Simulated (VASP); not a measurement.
Here is the system:

```xyz
4
Lattice="1.8158 -3.1451 0.0000 1.8158 3.1451 0.0000 0.0000 0.0000 5.4959" Properties=species:S:1:pos:R:3 pbc="T T T"
Mn     0.0000     0.0000     2.7479
Mn     0.0000     0.0000     0.0000
As     1.8158     1.0484     1.3740
As     1.8158    -1.0484     4.1219
```
Starting moments (μB, in the order of the record's atoms Mn Mn As As): 3.0 3.0 -0.1 -0.1.

Calculation: TPSS meta-GGA, VASP's PBE PAW potentials (set 64) (plane waves; VASP 6.6.1). Settings: 520 eV cut-off, 11×11×6 Γ-centred mesh, tetrahedra with Blöchl corrections, potentials Mn_pv As.

### Question
Give the spin-up energies of bands 11 to 24 at the high-symmetry points, in eV from the Fermi level.

### Answer

```tsv
band	Γ	M	K	A	L	H
11	-4.45	-4.35	-5.38	-3.72	-3.74	-4.98
12	-3.71	-4.20	-4.05	-3.72	-3.74	-4.98
13	-3.13	-3.81	-4.05	-3.72	-3.65	-3.72
14	-3.13	-3.64	-2.84	-3.72	-3.65	-3.72
15	-2.82	-2.47	-2.75	-2.65	-2.59	-2.67
16	-2.82	-2.29	-2.29	-2.65	-2.59	-2.67
17	-1.75	-2.23	-2.29	-2.65	-2.35	-2.22
18	-1.75	-2.17	-2.01	-2.65	-2.35	-2.22
19	-0.27	-2.12	-2.01	-0.87	-1.97	-1.49
20	0.66	-1.79	-1.65	-0.87	-1.97	-1.49
21	0.66	-1.61	-0.38	2.34	0.62	-1.38
22	1.80	-0.22	-0.38	2.34	0.62	-1.38
23	3.21	1.39	0.52	2.34	1.70	3.13
24	3.21	3.60	0.52	2.34	1.70	3.13
```

### Question
Give the spin-down energies of bands 11 to 24 at the high-symmetry points, in eV from the Fermi level.

### Answer

```csv
band,Γ,M,K,A,L,H
11,-3.21,-3.57,-4.71,-2.28,-2.68,-4.67
12,-1.42,-3.43,-3.28,-2.28,-2.68,-4.67
13,-0.32,-3.04,-3.28,-2.28,-2.52,-2.42
14,-0.32,-2.26,-2.78,-2.28,-2.52,-2.42
15,-0.14,-1.62,-0.26,0.31,-0.20,0.38
16,-0.14,0.58,0.60,0.31,-0.20,0.38
17,0.58,0.68,0.60,0.31,0.89,0.44
18,0.58,0.74,1.02,0.31,0.89,0.44
19,1.32,0.76,1.02,0.80,1.02,1.15
20,1.32,1.41,1.03,0.80,1.02,1.15
21,1.60,1.43,1.81,3.39,2.20,1.53
22,2.67,2.14,1.81,3.39,2.20,1.53
23,3.97,3.51,2.58,3.39,3.29,4.31
24,4.62,4.80,2.58,3.39,3.29,4.31
```

It has no gap at this level: it comes out as a metal or semimetal.

The compound is MnAs in the NiAs type structure. It was relaxed first, which changed the volume by -8 %.
